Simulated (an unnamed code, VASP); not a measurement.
# SnTe (puckered SnTe monolayer): VASP beside the unnamed code

Aim: how closely do two programs agree when they are given the same cell, functional and k mesh? The cell is taken from a series of runs on this material, whose earlier steps may have relaxed, scaled, displaced or heated it; both programs get it as it stands.

Program: the unnamed code. Level of theory: plane waves, with VASP 6.6.1 beside it; PBE with D3(BJ). Results are calculated unless marked as measured.

## Step 1: The starting structure

The cell holds 4 atoms: 2 Sn and 2 Te. Cell: a = 4.673 Å, b = 4.549 Å, c = 21.098 Å, α = 90.0°, β = 90.0°, γ = 90.0°. Vacuum lies along c.

Structure file:

```xyz
4
Lattice="4.6732 0.0000 0.0000 0.0000 4.5486 0.0000 0.0000 0.0000 21.0982" Properties=species:S:1:pos:R:3
Sn    0.1199    0.0000    9.1816
Sn    2.4565    2.2743   11.9166
Te    2.2168    2.2743    9.0000
Te    4.5534    0.0000   12.0982
```

## Step 2: VASP: single point, PBE with D3(BJ)

A single point takes one fixed geometry, so differences don't come from the geometry; what else differs is listed under the comparison.

Lines of VASP's logs that name or quote its potential files are left out.

Input file INCAR:

```
SYSTEM = SnTe
PREC = Accurate
ENCUT = 400
EDIFF = 1E-06
NELM = 120
ISMEAR = -1
SIGMA = 0.02585
LREAL = .FALSE.
ALGO = Normal
GGA = PE
IVDW = 12
NBANDS = 26
LORBIT = 11
LWAVE = .FALSE.
LCHARG = .FALSE.
ISIF = 2
LDIPOL = .TRUE.
IDIPOL = 3
DIPOL = 0.5 0.5 0.5
LVHAR = .TRUE.
LASPH = .TRUE.
GGA_COMPAT = .FALSE.
EFERMI = MIDGAP
NELMDL = -8
KPAR = 2
```

Input file POSCAR:

```
SnTe
1.0
    4.6732166383      0.0000000000      0.0000000000
    0.0000000000      4.5485976604      0.0000000000
    0.0000000000      0.0000000000     21.0982042906
Sn Te
2 2
Direct
    0.0256470206      0.0000000000      0.4351853554
    0.5256470206      0.5000000000      0.5648146446
    0.4743529794      0.5000000000      0.4265765880
    0.9743529794      0.0000000000      0.5734234120
```

Input file KPOINTS:

```
Automatic mesh
0
Gamma
10 10 1
0 0 0
```

Potentials, in the order of the species: Sn_d and Te (PBE family, release 64).

The run is started by

```console
mpirun -np 2 vasp_std
```

Numbers of over 12 decimals in the logs are rounded to 6 here.

The log of the run:

```text
[banner, memory and clock lines left out]
running    2 mpi-ranks, on    1 nodes
 distrk:  each k-point on    1 cores,    2 groups
 distr:  one band on    1 cores,    1 groups

 POSCAR found type information on POSCAR SnTe
 POSCAR found :  2 types and       4 ions
 LDA part: xc-table for (Slater+PW92), standard interpolation
 POSCAR, INCAR and KPOINTS ok, starting setup
 FFT: planning ... GRIDC
 FFT: planning ... GRID_SOFT
 FFT: planning ... GRID
 WAVECAR not read
 entering main loop
       N       E                     dE             d eps       ncg     rms          rms(c)
DAV:   1     0.242068342444E+03    0.24207E+03   -0.15575E+04  2384   0.103E+03
DAV:   2     0.793405504209E+01   -0.23413E+03   -0.23062E+03  2310   0.251E+02
DAV:   3    -0.141999844460E+02   -0.22134E+02   -0.22055E+02  2298   0.971E+01
DAV:   4    -0.150394245316E+02   -0.83944E+00   -0.83795E+00  2566   0.212E+01
DAV:   5    -0.150579179508E+02   -0.18493E-01   -0.18492E-01  2616   0.325E+00
DAV:   6    -0.150586834020E+02   -0.76545E-03   -0.76545E-03  2868   0.552E-01
DAV:   7    -0.150587003359E+02   -0.16934E-04   -0.16934E-04  2808   0.808E-02
DAV:   8    -0.150587009057E+02   -0.56984E-06   -0.56982E-06  2464   0.133E-02    0.598E+00
DAV:   9    -0.148817797720E+02    0.17692E+00   -0.42531E-01  2194   0.332E+00    0.395E+00
DAV:  10    -0.148699614724E+02    0.11818E-01   -0.26266E-01  2358   0.204E+00    0.600E-01
DAV:  11    -0.148611648190E+02    0.87967E-02   -0.42332E-02  2004   0.114E+00    0.647E-01
DAV:  12    -0.148615531184E+02   -0.38830E-03   -0.32388E-03  2118   0.238E-01    0.554E-01
DAV:  13    -0.148606304605E+02    0.92266E-03   -0.34796E-03  2056   0.298E-01    0.649E-01
DAV:  14    -0.148591633550E+02    0.14671E-02   -0.25638E-03  2248   0.225E-01    0.935E-01
[...]
DAV:  22    -0.148585028101E+02   -0.26069E-03   -0.20904E-04  2248   0.678E-02    0.175E-01
DAV:  23    -0.148588104061E+02   -0.30760E-03   -0.22070E-04  1942   0.116E-01    0.647E-02
DAV:  24    -0.148588640205E+02   -0.53614E-04   -0.14779E-05  1970   0.248E-02    0.197E-02
DAV:  25    -0.148589875977E+02   -0.12358E-03   -0.29528E-05  1934   0.312E-02    0.666E-02
DAV:  26    -0.148590240853E+02   -0.36488E-04   -0.13181E-05  2008   0.135E-02    0.987E-02
DAV:  27    -0.148590435014E+02   -0.19416E-04   -0.96230E-05  1986   0.572E-02    0.104E-02
DAV:  28    -0.148590481366E+02   -0.46352E-05   -0.18626E-05  2036   0.171E-02    0.244E-02
DAV:  29    -0.148590488506E+02   -0.71395E-06   -0.31056E-06  1574   0.117E-02
   1 F= -.15910355E+02 E0= -.15910355E+02  d E =-.411411E-08
```

Hardware: 2 MPI ranks of AMD EPYC 9R45 (Zen 5), shared host.

OUTCAR, selected parts (step 2):

```text
ion  position               nearest neighbor table
   1  0.026  0.000  0.435-   4 2.93   3 3.10   3 3.10   3 3.44   3 3.44
   2  0.526  0.500  0.565-   3 2.93   4 3.10   4 3.10   4 3.44   4 3.44
   3  0.474  0.500  0.427-   2 2.93   1 3.10   1 3.10   1 3.44   1 3.44
   4  0.974  0.000  0.573-   1 2.93   2 3.10   2 3.10   2 3.44   2 3.44

  LATTYP: Found a simple orthorhombic cell.
 ALAT       =     4.5485976604
 B/A-ratio  =     1.0273972304
 C/A-ratio  =     4.6383975603

 Subroutine GETGRP returns: Found  4 space group operations
 (whereof  2 operations were pure point group operations)

The static configuration has the point symmetry C_1h.
 The point group associated with its full space group is C_2v.

 Found     36 irreducible k-points:

   k-points           NKPTS =     36   k-points in BZ     NKDIM =     36   number of bands    NBANDS=     26

   dimension x,y,z NGX =    30 NGY =   30 NGZ =  140
   dimension x,y,z NGXF=    60 NGYF=   60 NGZF=  280

   ENCUT  =  400.0 eV  29.40 Ry    5.42 a.u.   7.62  7.42 34.41*2*pi/ulx,y,z

   NELECT =      40.0000    total number of electrons

 k-points in reciprocal lattice and weights: Automatic mesh
   0.00000000  0.00000000  0.00000000       0.010
   0.10000000  0.00000000  0.00000000       0.020
   0.20000000  0.00000000  0.00000000       0.020
   0.30000000  0.00000000  0.00000000       0.020
   0.40000000  0.00000000  0.00000000       0.020
   0.50000000  0.00000000  0.00000000       0.010
   0.00000000  0.10000000  0.00000000       0.020
   0.10000000  0.10000000  0.00000000       0.040
   0.20000000  0.10000000  0.00000000       0.040
[...]
0.40000000  0.50000000  0.00000000       0.020
   0.50000000  0.50000000  0.00000000       0.010

 dipolmoment           0.000000      0.000000     -0.000000 electrons x Angstroem

 average (electrostatic) potential at core
       1-108.3584       2-108.3584       3 -95.4332       4 -95.4332

 E-fermi :  -0.8181

 k-point     1 :       0.0000    0.0000    0.0000
  band No.  band energies     occupation
    ...
     16      -4.1427      2.00000
     17      -4.0632      2.00000
     18      -2.9731      2.00000
     19      -2.9506      2.00000
     20      -2.1052      2.00000
     21       0.1280      0.00000
     22       1.4455      0.00000
     23       1.9797      0.00000
     24       2.2746      0.00000
     25       2.4564      0.00000
    ...

 k-point     2 :       0.1000    0.0000    0.0000
  band No.  band energies     occupation
    ...
     16      -3.9964      2.00000
     17      -3.9863      2.00000
     18      -2.8994      2.00000
     19      -2.7370      2.00000
     20      -2.1423      2.00000
     21       0.1130      0.00000
     22       1.5709      0.00000
     23       1.6871      0.00000
     24       1.9150      0.00000
     25       2.5208      0.00000
    ...

 k-point     3 :       0.2000    0.0000    0.0000
  band No.  band energies     occupation
    ...
     16      -3.8006      2.00000
     17      -3.6155      2.00000
     18      -2.7609      2.00000
     19      -2.2619      2.00000
     20      -2.2181      2.00000
     21       0.1153      0.00000
     22       0.9795      0.00000
     23       1.1818      0.00000
     24       1.6964      0.00000
     25       2.1477      0.00000
    ...

 Edisp (eV)   -1.05131

  Total      -0.04705    -0.01662     0.00258     0.00000     0.00000     0.00000
  in kB      -0.16807    -0.05938     0.00920     0.00000     0.00000     0.00000
  external pressure =       -0.07 kB  Pullay stress =        0.00 kB

  energy-cutoff  :      400.00
  volume of cell :      448.48
      direct lattice vectors                 reciprocal lattice vectors
     4.673216638  0.000000000  0.000000000     0.213985372  0.000000000  0.000000000
     0.000000000  4.548597660  0.000000000     0.000000000  0.219847978  0.000000000
     0.000000000  0.000000000 21.098204291     0.000000000  0.000000000  0.047397399

 POSITION                                       TOTAL-FORCE (eV/Angst)
 -----------------------------------------------------------------------------------
      0.11985      0.00000      9.18163        -0.010539      0.000000     -0.007893
      2.45646      2.27430     11.91657        -0.010539      0.000000      0.007893
      2.21675      2.27430      9.00000         0.010539      0.000000     -0.008325
      4.55336      0.00000     12.09820         0.010539      0.000000      0.008325
 -----------------------------------------------------------------------------------
    total drift:                               -0.000423      0.000000     -0.000003

  FREE ENERGIE OF THE ION-ELECTRON SYSTEM (eV)
  ---------------------------------------------------
  free  energy   TOTEN  =       -15.9103545542 eV

  energy  without entropy=      -15.9103545501  energy(sigma->0) =      -15.91035455

 vacuum level on the upper side and lower side of the slab         2.991         2.991

 total charge
# of ion       s       p       d       tot
------------------------------------------
    1        1.362   0.742   9.972  12.076
    2        1.362   0.742   9.972  12.076
    3        1.381   1.968   0.022   3.371
    4        1.381   1.968   0.022   3.371
--------------------------------------------------
tot          5.487   5.420  19.987  30.894

[... 3 further parts left out ...]
```

## Step 3: unnamed code: single point, PBE with D3(BJ)

The unnamed code runs on its PAW soft_1 files.

The same cell, functional, mesh and smearing now go to the unnamed code, which takes its cutoff from its data sets.

Input file input.yaml:

```yaml
crystal:
  lattice:
    - [4.6732166383, 0.0, 0.0]
    - [0.0, 4.5485976604, 0.0]
    - [0.0, 0.0, 21.0982042906]
  atoms:
    - { symbol: Sn, position: [0.0256470206, 0.0, 0.4351853554] }
    - { symbol: Te, position: [0.4743529794, 0.5, 0.426576588] }
    - { symbol: Te, position: [0.9743529794, 0.0, 0.573423412] }
    - { symbol: Sn, position: [0.5256470206, 0.5, 0.5648146446] }
kpoints:
  mp_grid: { grid: [10, 10, 1] }
  band_path:
    path:
      - [0, 0, 0]
      - [0.5, 0, 0]
      - [0.5, 0.5, 0]
      - [0, 0, 0]
      - [0, 0.5, 0]
      - [0.5, 0.5, 0]
    npoints: 16
hamiltonian:
  xc: pbe
  dispersion: d3bj
  pseudopotentials: { kind: paw, paw: { folder: soft_1 } }
scf:
  occupations: { method: fermi_dirac, width: 0.02585 }
  convergence: { dr2_threshold: 1.0e-10 }
efield:
  axis: 3
  dipole_correction: true
  ramp_position: 0.97
  ramp_width: 0.06
  amplitude: 0
output:
  dos: { projected: true, e_range: [-6, 5] }
  write_potential: true
  write_density: true
  volumetric_format: npy
  elf: true
```

The run is started by

```console
dft run input.yaml --threads 2 --pin off --max-ram 3072MiB --backend cpu --events-out ev --progress --plain --runs-dir out
```

The log of the run:

```text
Engine: dft, aarch64-unknown-linux-gnu
Pseudopotentials: kind: paw
Pseudopotential: Sn, paw, valence charge 14, recommended cutoff 420 eV (normal), soft_1/Sn.paw
Pseudopotential: Te, paw, valence charge 16, recommended cutoff 420 eV (normal), soft_1/Te.paw
Functional definition: PBE
  parameter kappa = 0.804
  parameter beta = 0.066725
  exchange = pbe_x(kappa = kappa, mu = beta*pi^2/3)
  correlation = pbe_c(beta = beta)
Crystal: 4 atoms, lattice volume = 448.476 Å³
Basis set: ecut = 420 eV, 8731 PW (Γ)
Bands: 36, of which v1, the nominal top of the filled ones, is band 30 counted from 1 (29 counted from 0)
Symmetry: 2 space group operations
k-points: 36 of 100 (time reversal used)
Non-local potential: Sn, projectors of the file, l = 0: 2, l = 1: 2, l = 2: 2, l = 3: 1
Non-local potential: Te, projectors of the file, l = 0: 2, l = 1: 2, l = 2: 2, l = 3: 1
PAW form: soft (Blöchl's): semilocal exchange-correlation on the pseudo side does not see the compensation charge
PAW one-centre angular grid: Sn, 590 points (default); XC on 64 Gauss nodes
PAW one-centre angular grid: Te, 590 points (default); XC on 64 Gauss nodes
Initial density: superposition of atomic densities (neutral atoms: chi_scale 0, normalization atom)
Initial wavefunctions: pseudopotential atomic-orbital guess
Functional: x = pbe(κ = 0.804, μ = 0.219515), c = pbe(β = 0.066725)
iter 1 solved again at ethr=1.37e-3 eV; its pass at ethr=3.10e-3 eV (dr2=8.25e-1 eV) is discarded
SCF iter   1: F=—  HF=-26010.813603 eV  |F-HF|=—  |Δ(HF+E_count)|=         —  Δρ=9.08e-3  dr2=8.06e-1  ethr=1.37e-3  p=0.000 e·Å  D=3.75e-14 V/Å  ΔV_dip=-0.00 eV  dr2_dipole=1.02e-12  V_vac-E_F(+/−)=4.66/4.66 eV  ⟨swp⟩=1.0  Hψ=8284  notcnv=0
efield: sawtooth ramp at fractional position 0.9700 (set: `efield.ramp_position`, or a place that a band, a saddle search or an elastic batch's reference lends), width 0.0600; the density the first Hamiltonian is built on has a dipole p = 0.000 e·Å; the dipole correction subtracts the counter field D = 3.75e-14 V/Å, which shifts the + side's vacuum level by -0.00 eV against the − side's; the planar-averaged density in the ramp window peaks in size at 9.5e-7 e/Å³
preconditioner: auto → Resta (q_TF=auto, 1.951 Å⁻¹)  ε∞=2.1  [insulator: Δε(μ)=0.974 eV  Ē_g=7.602 eV  σ=0.026 eV  W_gap=1.00  n_scr=60 (ndim 8)  ℏωp=7.8 eV  f_vac=0.650  D(μ)=0.00/eV (n_scr^D=0)  ε∞_Penn≈2.1  vacuum switching on, ρ_ref=4.2e-3 e/Å³]
SCF iter   2: F=—  HF=-26010.634158 eV  |F-HF|=—  |Δ(HF+E_count)|=   1.79e-1  Δρ=4.21e-3  dr2=9.21e-2  ethr=1.34e-3  p=0.000 e·Å  D=3.37e-7 V/Å  ΔV_dip=-0.00 eV  dr2_dipole=3.34e-15  V_vac-E_F(+/−)=4.28/4.28 eV  ⟨swp⟩=3.1  Hψ=2047  notcnv=0  defer=4
SCF iter   3: F=—  HF=-26010.629615 eV  |F-HF|=—  |Δ(HF+E_count)|=   4.54e-3  Δρ=1.65e-3  dr2=1.36e-2  ethr=1.54e-4  p=0.000 e·Å  D=3.53e-7 V/Å  ΔV_dip=-0.00 eV  dr2_dipole=1.36e-12  V_vac-E_F(+/−)=4.00/4.00 eV  ⟨swp⟩=3.0  Hψ=2099  notcnv=0  defer=54
SCF iter   4: F=—  HF=-26010.631291 eV  |F-HF|=—  |Δ(HF+E_count)|=   1.68e-3  Δρ=3.18e-4  dr2=6.17e-4  ethr=2.27e-5  p=0.000 e·Å  D=8.14e-7 V/Å  ΔV_dip=-0.00 eV  dr2_dipole=9.68e-11  V_vac-E_F(+/−)=3.84/3.84 eV  ⟨swp⟩=2.7  Hψ=2104  notcnv=0  defer=54
SCF iter   5: F=—  HF=-26010.631415 eV  |F-HF|=—  |Δ(HF+E_count)|=   1.24e-4  Δρ=1.11e-4  dr2=1.85e-4  ethr=1.03e-6  p=-0.000 e·Å  D=-2.87e-6 V/Å  ΔV_dip=0.00 eV  dr2_dipole=1.28e-9  V_vac-E_F(+/−)=3.81/3.81 eV  ⟨swp⟩=3.1  Hψ=2740  notcnv=0  defer=54
SCF iter   6: F=—  HF=-26010.631392 eV  |F-HF|=—  |Δ(HF+E_count)|=   2.26e-5  Δρ=3.21e-5  dr2=6.52e-6  ethr=3.08e-7  p=0.000 e·Å  D=5.74e-6 V/Å  ΔV_dip=-0.00 eV  dr2_dipole=5.38e-9  V_vac-E_F(+/−)=3.81/3.81 eV  ⟨swp⟩=3.0  Hψ=2393  notcnv=0  defer=54
SCF iter   7: F=—  HF=-26010.631394 eV  |F-HF|=—  |Δ(HF+E_count)|=   1.30e-6  Δρ=1.06e-5  dr2=8.67e-7  ethr=1.09e-8  p=-0.000 e·Å  D=-2.35e-5 V/Å  ΔV_dip=0.00 eV  dr2_dipole=8.84e-8  V_vac-E_F(+/−)=3.80/3.80 eV  ⟨swp⟩=2.3  Hψ=2108  notcnv=0  defer=54
SCF iter   8: F=—  HF=-26010.631462 eV  |F-HF|=—  |Δ(HF+E_count)|=   6.87e-5  Δρ=6.16e-6  dr2=2.53e-6  ethr=1.45e-9  p=0.000 e·Å  D=7.20e-5 V/Å  ΔV_dip=-0.00 eV  dr2_dipole=8.27e-7  V_vac-E_F(+/−)=3.80/3.80 eV  ⟨swp⟩=2.4  Hψ=1924  notcnv=0  defer=54  recentre
SCF iter   9: F=—  HF=-26010.631462 eV  |F-HF|=—  |Δ(HF+E_count)|=   2.93e-7  Δρ=2.68e-6  dr2=4.96e-8  ethr=1.45e-9  p=-0.000 e·Å  D=-8.06e-6 V/Å  ΔV_dip=0.00 eV  dr2_dipole=9.83e-9  V_vac-E_F(+/−)=3.80/3.80 eV  ⟨swp⟩=2.0  Hψ=1407  notcnv=0  defer=54
SCF iter  10: F=—  HF=-26010.631462 eV  |F-HF|=—  |Δ(HF+E_count)|=   1.16e-8  Δρ=7.34e-7  dr2=1.77e-9  ethr=8.27e-11  p=-0.000 e·Å  D=-8.22e-7 V/Å  ΔV_dip=0.00 eV  dr2_dipole=9.05e-11  V_vac-E_F(+/−)=3.80/3.80 eV  ⟨swp⟩=2.0  Hψ=1544  notcnv=0  defer=54
SCF iter  11: F=-26010.631462 eV  HF=-26010.631462 eV  |F-HF|=7.28e-12  |Δ(HF+E_count)|=   1.92e-9  Δρ=1.27e-7  dr2=8.32e-11  ethr=1.00e-12  p=0.000 e·Å  D=7.60e-8 V/Å  ΔV_dip=-0.00 eV  dr2_dipole=9.31e-16  V_vac-E_F(+/−)=3.80/3.80 eV  ⟨swp⟩=8.3  Hψ=5325  notcnv=0
SCF 1 converged in 11 iterations: F = -26010.631462 eV  dr2 = 8.32e-11
  greatest PAW one-centre occupation: 0.998 electrons in one spin orbital (limit 2), on the Te atom at site 1 (counted from 0), in its partial waves of l = 2
NSCF: frozen V_eff on 81 k-points
efield: sawtooth ramp at fractional position 0.9700 (kept from the solve that this one continues, or follows in the run), width 0.0600; the density the first Hamiltonian is built on has a dipole p = 0.000 e·Å; the dipole correction subtracts the counter field D = 7.60e-8 V/Å, which shifts the + side's vacuum level by -0.00 eV against the − side's; the planar-averaged density in the ramp window peaks in size at 9.8e-7 e/Å³
WARN: The output density's exchange-correlation potential varies sharply where the density is thin. Do not read a vacuum level from v_tot or v_xc, or from such a field of the output density. On a cell that repeats whose density bears no net charge and no dipole along the vacuum's axis use v_es (v_loc + v_h of the components); under efield.dipole_correction with no amplitude use v_es + v_field, which holds any externa [...]
SCF converged after 11 iterations
Free energy (F): -26010.631462 eV
Harris-Foulkes:  -26010.631462 eV  (|F-HF|=7.28e-12)
Internal energy: -26010.631462 eV  (E = F + TS)
E sigma→0 (E₀):  -26010.631462 eV
Fermi energy:    -0.047170 eV
Dipole field:    D = 0.000000 V/Å  (p = 0.000000 e·Å, saw-weighted, corrected)
Work function:   Φ+ = 3.8028 eV   Φ− = 3.8028 eV
Levels:          The Fermi level and band energies are counted from a zero that moves with the ramp; work functions are not
--- Per-component energies (eV) ---
  E_band       = -1283.258222
  E_kinetic    = 674.409475
  E_local      = -35567.624601  (includes V_loc(G=0)·N_el)
  E_nonlocal   = 422.195168
  E_hartree    = 17492.560655
  E_xc         = -494.304647
  E_vxc        = -360.672175  (∫ρ·V_xc dr)
  E_paw        = -18079.585434  (= ΣΔE_a)
  E_vpaw       = -1436.688262  (= ΣTr[D̂ρ^β])
  E_aug_tail   = 0.000765  (compensation charges beyond the density's cutoff)
  E_efield     = 0.000000  (sawtooth field / dipole correction)
  E_vefield    = 0.000000  (∫n·V_field dr)
  E_ewald      = 9542.768594
  E_disp       = -1.051436  (pairwise vdW)
  E_smearing   = -0.000000  (= −TS)
  E_closure    = 0.000000  (closes the sum)
  Σ components = -26010.631462   (vs F -26010.631462, Δ=0.00e0)
--- Band table (eV; the first three rows and the last of 36) ---
  k-point 0: bands = [... 26 lower, -3.2901, -2.2057, -2.1816, -1.3430, 0.8992, 2.2251, 2.7590, 3.0498, ... 2 higher]
  k-point 1: bands = [... 26 lower, -3.1584, -2.2104, -1.9312, -1.3670, 0.8843, 2.4099, 2.4683, 2.6968, ... 2 higher]
  k-point 2: bands = [... 26 lower, -2.8717, -2.0771, -1.4895, -1.4565, 0.8816, 1.7277, 1.9422, 2.5358, ... 2 higher]
  k-point 35: bands = [... 26 lower, -3.6822, -3.6822, -2.2364, -2.2364, 2.1800, 2.1800, 3.3517, 3.3517, ... 2 higher]
```

The job ended after 52 s (2 threads of Arm Neoverse V2, shared host; peak memory 1.1 GiB).

In the SCF lines HF is the Harris–Foulkes energy and dr2 the Hartree energy of the density residual, in eV; the loop may stop once dr2 is under the threshold and the program's other checks hold. Hψ counts applications of the Hamiltonian.

## Step 4: Side by side

Known differences besides the potentials themselves: the data sets hold 60 valence electrons in the unnamed code (on its PAW soft_1 files) and 40 in VASP; the cutoff is 420 eV in the unnamed code and 400 eV in VASP. Total energies have different zeros and are not compared.

The two programs side by side:

| quantity | unnamed code | VASP | difference |
| --- | --- | --- | --- |
| gap on the k mesh (eV) | 0.843 | 0.840 | +0.003 |

A gap on the mesh is an upper bound, since the band edges may lie between its points. VASP's last cycles still show a density residual of 2e-03, so its state may not be settled. Where the cell holds vacuum, a pressure given here is an average over it and none of the material.

## Step 5: Results

```yaml
difference_in_gap_on_the_k_mesh_single_point_pbe_with_d3_bj: 0.0030 eV
```

The difference in gap on the k mesh is 0.0030 eV (single point, PBE with D3(BJ)), within the 0.08 eV picked in this series as the mark of a large difference. The data sets hold unlike numbers of valence electrons (60 in the unnamed code and 40 in VASP), so part of the differences may come from the potentials. How closely two codes agree says nothing of how well the functional describes the real material.

[Lines on the potential files, build, host, timing and source positions are cut from VASP's logs without a mark.]

[Logs are printed without paths, hosts, clocks, repeated set-up lines and the standing remarks that a program may print on its own settings, such as how far it seeks lower states.]

[Hosts, paths, dates, database ids (printed as entryN), source tags and the programs' standing remarks are cut or masked in the printed files.]

[VASP runs that did not converge can be left out without a line of their own.]
